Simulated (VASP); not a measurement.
A convergence study with VASP on CrO2 (space group no. 136 when undisturbed): a few settings are varied, all else stays as given below, so the limit is that of these other settings. One atom is moved off its site, so that forces are finite.

```xyz
6
Lattice="4.4421 0.0000 0.0000 0.0000 4.4421 0.0000 0.0000 0.0000 2.9346" Properties=species:S:1:pos:R:3 pbc="T T T"
Cr     0.0000     0.0000     0.0500
Cr     2.2210     2.2210     1.4673
O      1.3460     1.3460     0.0000
O      3.5670     0.8751     1.4673
O      0.8751     3.5670     1.4673
O      3.0961     3.0961     0.0000
```
Starting moments (μB, in the order of the record's atoms Cr Cr O O O O): 2.5 2.5 0.0 0.0 0.0 0.0.

Computed with PBEsol GGA, VASP's PBE PAW potentials (set 64) (plane waves; VASP). The last row used: 400 eV cut-off, 9×9×14 Γ-centred mesh, tetrahedra with Blöchl corrections, potentials Cr_pv O.

The moments were started parallel, and other spin orders were not tried in this run. The pressures are as printed at the 400 eV cut-off, without correction for Pulay stress, which makes them too negative; a denser mesh doesn't remove it.

```tsv
setting	E (eV/atom)	pressure (GPa)	largest force (eV/Å)	irreducible k-points
3×3×5 mesh	-8.8364	-16.47	0.486	12
4×4×6 mesh	-8.8389	-16.48	0.532	28
5×5×7 mesh	-8.8392	-16.48	0.528	36
6×6×9 mesh	-8.8395	-16.65	0.537	65
7×7×11 mesh	-8.8393	___	0.534	96
9×9×14 mesh	-8.8393	___	0.534	200
```

Question: Fill in the missing entries.

Answer: 
- 9×9×14 mesh, pressure (GPa): -16.63
- 7×7×11 mesh, pressure (GPa): -16.68

Left out are rungs that failed or repeat a setting and relaxations that didn't move; long series are thinned to 24 rows.

The structure is a typed CrO2 crystal (space group no. 136). The cell was not relaxed at this level, it is distorted from the ideal structure.
